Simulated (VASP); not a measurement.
Here is a VASP 6.6.1 calculation.

Contents of INCAR:

```
PREC = Accurate
ENCUT = 520
EDIFF = 1E-6
ISMEAR = 0
SIGMA = 0.02
LREAL = F
LASPH = T
NELM = 80
ALGO = Normal
ISIF = 2
LWAVE = F
LCHARG = F
LDIPOL = T
IDIPOL = 3
DIPOL = 0.5 0.5 0.500
GGA = PE
IVDW = 12
NBANDS = 19
```

Contents of KPOINTS:

```
regular mesh
0
Gamma
  9 9 1
```

File POSCAR:

```
ZrSeS
1.0
    3.6045771157      0.0000000000      0.0000000000
   -1.8022885578      3.1216553521      0.0000000000
    0.0000000000      0.0000000000     32.0000000000
Zr S Se
1 1 1
Direct
    0.0000000000      0.0000000000      0.5025870997
    0.3333333333      0.6666666667      0.5496410092
    0.3333333333      0.6666666667      0.4477718912
```

Potentials or basis: VASP PAW PBE potentials, release 64 (Zr_sv, S, Se).

Command:

```bash
$ cat potpaw_PBE.64/Zr_sv/POTCAR potpaw_PBE.64/S/POTCAR potpaw_PBE.64/Se/POTCAR > POTCAR
$ mpirun -np 1 vasp_std > vasp.out
```

Question: Predict the band gap on the k mesh.

Answer: 0.92 eV, indirect (least direct gap 1.21 eV).

Question: What does it give for the dispersion energy per atom?

Answer: -0.267 eV.

Question: Predict the largest force.

Answer: 0.028 eV/Å.

Forces in eV/Å, atoms in the order of the input:
```
Zr   0.000  0.000  0.008
S    0.000  0.000  0.020
Se   0.000  0.000 -0.028
```

Run time: the PBE+D3(BJ) single point behind this (3 atoms in its input) needed 80 s of wall time on one MPI rank of Intel Xeon 6975P-C (Granite Rapids). The host was shared with other jobs, which can slow a run.
